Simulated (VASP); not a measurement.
# KRuO2 (P6/mmm) in VASP: notebook, part 2 of 2

VASP 6.6.1.

### Step 3. Relaxation of cell and atoms, PBE

This run uses another cell than the first one, of 16.49 Å³/atom, 0.871 times its volume.

INCAR

```
SYSTEM = KRuO2
PREC = Normal ; ENCUT = 520
EDIFF = 1E-4 ; ISMEAR = 0
SIGMA = 0.15 ; LREAL = .False.
LASPH = .True. ; NELM = 60
ALGO = Fast ; ISIF = 3
LWAVE = .False. ; LCHARG = .False.
GGA = PE ; IBRION = 2
NSW = 24 ; EDIFFG = -0.08
```

KPOINTS

```
Automatic mesh
0
Gamma
  5 5 3
  0 0 0
```

POSCAR

```
KRuO2
1.0
    3.1700632800      0.0000000000      0.0000000000
    0.0000000000      3.1700632800      0.0000000000
    0.0000000000      0.0000000000      6.5620526600
K Ru O
1 1 2
Direct
    0.0000000000      0.0000000000      0.5000000000
    0.0000000000      0.0000000000      0.0000000000
    0.5000000000      0.5000000000      0.2644524600
    0.5000000000      0.5000000000      0.7355475400
```

Potentials or basis: VASP PAW PBE potentials, release 64 (K_sv, Ru_pv, O).

Command:

```sh
$ cat potpaw_PBE.64/K_sv/POTCAR potpaw_PBE.64/Ru_pv/POTCAR potpaw_PBE.64/O/POTCAR > POTCAR
$ mpirun -np 1 vasp_std > vasp.out
```

OUTCAR:

```text
SYSTEM = KRuO2
   PREC = Normal
   ENCUT = 520
   EDIFF = 1E-4
   ISMEAR = 0
   LREAL = .False.
   LASPH = .True.
   NELM = 60
   ISIF = 3
   GGA = PE
   IBRION = 2
   NSW = 24
   EDIFFG = -0.08

 ion  position               nearest neighbor table
   1  0.000  0.000  0.500-   3 2.72   4 2.72   3 2.72   4 2.72   3 2.72   4 2.72   3 2.72   4 2.72
                             2 3.28   2 3.28
   2  0.000  0.000  0.000-   1 3.28   1 3.28
   3  0.500  0.500  0.264-   1 2.72   1 2.72   1 2.72   1 2.72
   4  0.500  0.500  0.736-   1 2.72   1 2.72   1 2.72   1 2.72

  LATTYP: Found a simple tetragonal cell.
 ALAT       =     3.1700632800
 C/A-ratio  =     2.0700068360

  Lattice vectors:

 A1 = (   3.1700632800,   0.0000000000,   0.0000000000)
 A2 = (   0.0000000000,   3.1700632800,   0.0000000000)
 A3 = (   0.0000000000,   0.0000000000,   6.5620526600)

Analysis of symmetry for initial positions (statically):
=====================================================================
 Subroutine PRICEL returns:
 Original cell was already a primitive cell.

 Routine SETGRP: Setting up the symmetry group for a
 simple tetragonal supercell.

 Subroutine GETGRP returns: Found 16 space group operations
 (whereof 16 operations were pure point group operations)
 out of a pool of 16 trial point group operations.

The static configuration has the point symmetry D_4h.

Analysis of symmetry for dynamics (positions and initial velocities):
=====================================================================
 Subroutine PRICEL returns:
 Original cell was already a primitive cell.

 Routine SETGRP: Setting up the symmetry group for a
 simple tetragonal supercell.

 Subroutine GETGRP returns: Found 16 space group operations
 (whereof 16 operations were pure point group operations)
 out of a pool of 16 trial point group operations.

The dynamic configuration has the point symmetry D_4h.

 Subroutine INISYM returns: Found 16 space group operations
 (whereof 16 operations are pure point group operations),
 and found     1 'primitive' translations

----------------------------------------------------------------------------------------

                                     Primitive cell

  volume of cell :      65.9440

  direct lattice vectors                    reciprocal lattice vectors
     3.170063280  0.000000000  0.000000000     0.315451116  0.000000000  0.000000000
     0.000000000  3.170063280  0.000000000     0.000000000  0.315451116  0.000000000
     0.000000000  0.000000000  6.562052660     0.000000000  0.000000000  0.152391340

  length of vectors
     3.170063280  3.170063280  6.562052660     0.315451116  0.315451116  0.152391340

  position of ions in fractional coordinates (direct lattice)
     0.000000000  0.000000000  0.500000000
     0.000000000  0.000000000  0.000000000
     0.500000000  0.500000000  0.264452460
     0.500000000  0.500000000  0.735547540

  ion indices of the primitive-cell ions
   primitive index   ion index
                 1           1
                 2           2
                 3           3
                 4           4

[... 31 lines left out ...]
  0.200000  0.200000  0.000000      4.000000
  0.400000  0.200000  0.000000      8.000000
  0.400000  0.400000  0.000000      4.000000
  0.000000  0.000000  0.333333      2.000000
  0.200000  0.000000  0.333333      8.000000
  0.400000  0.000000  0.333333      8.000000
  0.200000  0.200000  0.333333      8.000000
  0.400000  0.200000  0.333333     16.000000
  0.400000  0.400000  0.333333      8.000000
   k-points           NKPTS =     12   k-points in BZ     NKDIM =     12   number of bands    NBANDS=     21
   number of dos      NEDOS =    301   number of ions     NIONS =      4
   total plane-waves  NPLWV =  12960
   dimension x,y,z NGX =    18 NGY =   18 NGZ =   40
   dimension x,y,z NGXF=    36 NGYF=   36 NGZF=   80
   ions per type =               1   1   2
   NGX,Y,Z   is equivalent  to a cutoff of   9.44,  9.44, 10.13 a.u.
   NGXF,Y,Z  is equivalent  to a cutoff of  18.88, 18.88, 20.27 a.u.
 SYSTEM =  KRuO2
   PREC   = normal    normal or accurate (medium, high low for compatibility)
   ISTART =      0    job   : 0-new  1-cont  2-samecut
   ICHARG =      2    charge: 1-file 2-atom 10-const
   ISPIN  =      1    spin polarized calculation?
   LNONCOLLINEAR =      F non collinear calculations
   LSORBIT =      F    spin-orbit coupling
   LASPH  =      T    aspherical Exc in radial PAW
   ENCUT  =  520.0 eV  38.22 Ry    6.18 a.u.   5.89  5.89 12.20*2*pi/ulx,y,z
   NELM   =     60;   NELMIN=  2; NELMDL= -5     # of ELM steps
   EDIFF  = 0.1E-03   stopping-criterion for ELM
   LREAL  =      F    real-space projection
   EDIFFG = -.8E-01   stopping-criterion for IOM
   NSW    =     24    number of steps for IOM
   IBRION =      2    ionic relax: 0-MD 1-quasi-New 2-CG
   NFREE  =      1    steps in history (QN), initial steepest desc. (CG)
   ISIF   =      3    stress and relaxation
   ISYM   =      2    0-nonsym 1-usesym 2-fastsym
   POTIM  = 0.5000    time-step for ionic-motion
   TEBEG  =    0.0;   TEEND  =   0.0 temperature during run
   PSTRESS=    0.0 pullay stress
   NELECT =      35.0000    total number of electrons
   NUPDOWN=      -1.0000    fix difference up-down
   EMIN   =  10.00;   EMAX   =-10.00  energy-range for DOS
   EFERMI =   0.00;   METHOD = LEGACY
   ISMEAR =     0;   SIGMA  =   0.15  broadening in eV -4-tet -1-fermi 0-gaus
   EFERMI_NEDOS =   21; number of points for ismear=-14 and -15
   IALGO  =     68    algorithm
   IMIX   =      4    mixing-type and parameters
     AMIX     =   0.40;   BMIX     =  1.00
     AMIX_MAG =   1.60;   BMIX_MAG =  1.00
  volume/ion in A,a.u.               =      16.49       111.25
  Fermi-wavevector in a.u.,A,eV,Ry     =   1.325477  2.504789 23.903944  1.756890
  Thomas-Fermi vector in A             =   2.454935
   LORBIT       =      0    0 simple, 1 ext, 2 COOP (PROOUT), +10 PAW based schemes
   GGA     = PE    functional components
   LHFCALC =     F    Hartree Fock is set to
   AEXX    =    0.0000 exact exchange contribution
   IVDW    =     0    specifies the selected vdW correction
   LEPSILON=     F    determine dielectric tensor
   LRPA    =     F    only Hartree local field effects (RPA)
 conjugate gradient relaxation of ions
 non-spin polarized calculation
 RMM-DIIS sequential band-by-band and
 Gauss-broadening in eV      SIGMA  =   0.15
  energy-cutoff  :      520.00
  volume of cell :       65.94
 maximum number of plane-waves:      1792
   NGX = 11   NGY = 11   NGZ = 25

--------------------------------------- Ionic step        1  -------------------------------------------

 number of electron      35.0000044 magnetization

 Free energy of the ion-electron system (eV)
  ---------------------------------------------------
  ext. energy  EPLUGINS =         0.00000000
  ---------------------------------------------------
  free energy    TOTEN  =       -17.91103426 eV

  energy without entropy =      -17.76319404  energy(sigma->0) =      -17.83711415

------------------------ aborting loop because EDIFF is reached ----------------------------------------

  FORCE on cell =-STRESS in cart. coord.  units (eV):
  Direction    XX          YY          ZZ          XY          YZ          ZX
  --------------------------------------------------------------------------------------
  -------------------------------------------------------------------------------------
  Total       -6.8513287     -6.8513287     -7.2433873      0.0000000      0.0000000      0.0000000
  in kB     -166.4599700   -166.4599700   -175.9854297      0.0000000      0.0000000      0.0000000
  external PRESSURE =    -169.6351233 kB  Pullay stress =       0.0000000 kB
[... 95 lines left out ...]
  FREE ENERGIE OF THE ION-ELECTRON SYSTEM (eV)
  ---------------------------------------------------
  free  energy   TOTEN  =       -20.7569406030 eV

  energy  without entropy=      -20.7004349870  energy(sigma->0) =      -20.72868780

[... ionic steps 4 to 11 ...]

--------------------------------------- Ionic step       12  -------------------------------------------

 number of electron      35.0000075 magnetization

------------------------ aborting loop because EDIFF is reached ----------------------------------------
[... 71 lines left out ...]
--------------------------------------- Ionic step       14  -------------------------------------------

 number of electron      35.0000084 magnetization

 Free energy of the ion-electron system (eV)
  ---------------------------------------------------
  ext. energy  EPLUGINS =         0.00000000
  ---------------------------------------------------
  free energy    TOTEN  =       -21.86231685 eV

  energy without entropy =      -21.81285007  energy(sigma->0) =      -21.83758346

 E-fermi :   6.6171     XC(G=0): -11.7331

 val. band max:        6.6019489186   @ k =   0.4000   0.0000   0.0000
 cond. band min:       6.6215520944   @ k =   0.4000   0.0000   0.3333
 fundamental gap:      0.0196031759
 Fermi energy:         6.6170538167

 k-point     1 :       0.0000    0.0000    0.0000
  band No.  band energies     occupation
      1     -36.8755      2.00000
      2     -36.8755      2.00000
      3     -36.5196      2.00000
      4     -24.9545      2.00000
      5     -13.1016      2.00000
      6     -12.1479      2.00000
[... 308 lines left out ...]
  FREE ENERGIE OF THE ION-ELECTRON SYSTEM (eV)
  ---------------------------------------------------
  free  energy   TOTEN  =       -21.8623168540 eV

  energy  without entropy=      -21.8128500725  energy(sigma->0) =      -21.83758346

 reached required accuracy - stopping structural energy minimisation
```

OSZICAR:

```text
N       E                     dE             d eps       ncg     rms          rms(c)
DAV:   1     0.311421127401E+03    0.31142E+03   -0.19257E+04   520   0.159E+03
DAV:   2    -0.314692139303E+01   -0.31457E+03   -0.30482E+03   584   0.443E+02
DAV:   3    -0.259549502064E+02   -0.22808E+02   -0.22462E+02   698   0.110E+02
DAV:   4    -0.270711778470E+02   -0.11162E+01   -0.11150E+01   733   0.163E+01
[... 126 lines left out ...]
       N       E                     dE             d eps       ncg     rms          rms(c)
DAV:   1    -0.218616699826E+02   -0.15265E-02   -0.72128E-01   604   0.598E+00    0.281E-01
RMM:   2    -0.218623840848E+02   -0.71410E-03   -0.12154E-02   494   0.805E-01    0.135E-01
RMM:   3    -0.218623830930E+02    0.99175E-06   -0.11926E-03   439   0.254E-01    0.955E-02
RMM:   4    -0.218623168540E+02    0.66239E-04   -0.27020E-04   340   0.132E-01
  14 F= -.21862317E+02 E0= -.21837583E+02  d E =-.226836E-02
```

Run time: 2.1 min. Hardware: 1 thread of Intel Xeon Platinum 8488C (Sapphire Rapids), shared host; peak memory 0.15 GiB.

Results:

```
Free energy                            : -21.8623 eV
Relaxed volume                         : 12.04 Å³/atom
Relaxed cell                           : a = 2.786 Å, b = 2.786 Å, c = 6.209 Å, α = 90.00°, β = 90.00°, γ = 90.00°
Space group after relaxing (to 0.05 Å) : P4/mmm (No. 123)
Energy gained by relaxing              : 987.8 meV/atom
Ionic steps                            : 14
Pressure after relaxing                : 0.2 GPa
Largest force after relaxing           : 0.063 eV/Å
Band gap on the k mesh                 : none (metal or under the smearing width)
```

Forces on the atoms (eV/Å):
```
K    0.000  0.000  0.000
Ru   0.000  0.000  0.000
O    0.000  0.000 -0.063
O    0.000  0.000  0.063
```

The path:
| step | energy change (eV) | largest force (eV/Å) | pressure (GPa) | volume (Å³) |
| --- | --- | --- | --- | --- |
| 1 | 0.0000 | 2.9564 | -16.96 | 65.94 |
| 2 | -2.3472 | 3.7942 | -8.18 | 50.65 |
| 3 | -2.8459 | 3.2964 | 19.87 | 41.99 |
| 4 | -2.9073 | 2.9280 | 40.35 | 40.35 |
| 5 | -3.2597 | 0.5129 | 28.18 | 41.08 |
| 6 | -3.9057 | 0.2292 | -3.39 | 49.09 |
| 7 | -3.9084 | 0.2349 | -2.24 | 48.54 |
| 8 | -3.9479 | 0.2308 | -0.66 | 48.28 |
| 9 | -3.9485 | 0.2227 | -0.09 | 48.18 |
| 10 | -3.9490 | 0.2196 | -0.22 | 48.22 |
| 11 | -3.9490 | 0.2188 | -0.40 | 48.23 |
| 12 | -3.9487 | 0.2192 | -0.30 | 48.25 |
| 13 | -3.9490 | 0.2328 | -0.17 | 48.24 |
| 14 | -3.9513 | 0.0634 | 0.23 | 48.18 |

Final structure:
```
K Ru O
1.0
     2.78564    0.00000    0.00000
     0.00000    2.78564    0.00000
     0.00000    0.00000    6.20871
K Ru O
1 1 2
Cartesian
  0.0000 0.0000 3.1044
  0.0000 0.0000 0.0000
  1.3928 1.3928 1.1694
  1.3928 1.3928 5.0394
```

Levels at points of the mesh, in eV from the Fermi level:
```tsv
k point	band 14	band 15	band 16	band 17	band 18	band 19	band 20	band 21
(0.00, 0.00, 0.00)	-3.02	-3.02	-2.44	-1.28	-0.54	1.34	1.34	2.87
```

Caveat: the k mesh is coarse (spacing up to 0.40 Å⁻¹), so the values aren't converged; the volume moved by over 15 % at a fixed basis, so the end points are rough; an odd number of electrons without spin polarisation forces a metal; a magnetic or distorted state may lie lower; the relaxation stopped at a loose force limit of 0.08 eV/Å, so its end isn't a converged minimum.

### Step 4. Relaxation of cell and atoms, PBE

INCAR is that of step 3.

KPOINTS

```
Automatic mesh
0
Gamma
  3 3 3
  0 0 0
```

POSCAR

```
KRuO2
1.0
    0.0000000000      4.0500000000      4.0500000000
    4.0500000000      0.0000000000      4.0500000000
    4.0500000000      4.0500000000      0.0000000000
K Ru O
2 2 4
Direct
    0.5000000000      0.5000000000      0.5000000000
    0.7500000000      0.7500000000      0.7500000000
    0.2500000000      0.2500000000      0.2500000000
    0.0000000000      0.0000000000      0.0000000000
    0.6250000000      0.1250000000      0.1250000000
    0.1250000000      0.1250000000      0.6250000000
    0.1250000000      0.6250000000      0.1250000000
    0.1250000000      0.1250000000      0.1250000000
```

Command:

```sh
$ cat potpaw_PBE.64/K_sv/POTCAR potpaw_PBE.64/Ru_pv/POTCAR potpaw_PBE.64/O/POTCAR > POTCAR
$ mpirun -np 1 vasp_std > vasp.out
```

Wall time 81 s (1 thread of Intel Xeon Platinum 8488C (Sapphire Rapids), shared host); peak memory 0.19 GiB.

It converged, with:

```
Free energy                            : -45.6812 eV
Relaxed volume                         : 21.42 Å³/atom
Relaxed cell                           : a = 6.234 Å, b = 6.234 Å, c = 6.234 Å, α = 60.00°, β = 60.00°, γ = 60.00°
Space group after relaxing (to 0.05 Å) : Fd-3m (No. 227)
Energy gained by relaxing              : 407.3 meV/atom
Ionic steps                            : 3
Pressure after relaxing                : -0.5 GPa
Band gap on the k mesh                 : none (metal or under the smearing width)
```

Step by step:
```tsv
step	energy change (eV)	largest force (eV/Å)	pressure (GPa)	volume (Å³)
1	0.0000	0.0000	34.34	132.86
2	-1.1676	0.0000	-13.25	213.72
3	-3.2581	0.0000	-0.54	171.34
```

Final structure:
```yaml
crystal:
  lattice:
    - [0.00000, 4.40832, 4.40832]
    - [4.40832, 0.00000, 4.40832]
    - [4.40832, 4.40832, 0.00000]
  atoms:
    - { symbol: K, position: [0.50000, 0.50000, 0.50000] }
    - { symbol: K, position: [0.75000, 0.75000, 0.75000] }
    - { symbol: Ru, position: [0.25000, 0.25000, 0.25000] }
    - { symbol: Ru, position: [0.00000, 0.00000, 0.00000] }
    - { symbol: O, position: [0.62500, 0.12500, 0.12500] }
    - { symbol: O, position: [0.12500, 0.12500, 0.62500] }
    - { symbol: O, position: [0.12500, 0.62500, 0.12500] }
    - { symbol: O, position: [0.12500, 0.12500, 0.12500] }
```

Levels at points of the mesh, in eV from the Fermi level:
```tsv
k point	band 32	band 33	band 34	band 35	band 36	band 37	band 38	band 39
(0.00, 0.00, 0.00)	-2.51	-1.65	-1.65	-1.65	-0.96	2.25	2.26	2.26
```

Caveat: the k mesh is coarse (spacing up to 0.45 Å⁻¹), so the values aren't converged; the volume moved by over 15 % at a fixed basis, so the end points are rough; the relaxation stopped at a loose force limit of 0.08 eV/Å, so its end isn't a converged minimum.
